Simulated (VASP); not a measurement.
Input:

```
CELL_PARAMETERS angstrom
      1.80600    -3.12808     0.00000
      1.80600     3.12808     0.00000
      0.00000     0.00000     6.49147
ATOMIC_POSITIONS crystal
  Hf 0.00000 0.00000 0.00000
  S  0.33333 0.66667 0.21993
  S  0.66667 0.33333 0.78007
```

Method: PBE GGA, VASP's PBE PAW potentials (set 64) (plane waves; VASP 6.6.1). Settings: 480 eV cut-off, 6×6×4 Γ-centred mesh, Gaussian smearing of 0.050 eV, potentials Hf_pv S.

Without a dispersion term in the relaxation, distances and binding between the weakly bound layers, chains or molecules are unreliable, and so is what depends on them.

Task: Give the stress tensor in GPa (positive for a compressed cell).

Result: 
```
2.86  0.00  0.00
0.00  2.86  0.00
0.00  0.00  2.43
```
The pressure is its mean diagonal, 2.72 GPa.

The compound is HfS2 in the 1T layered structure. This cell was strained or had an atom moved on purpose.
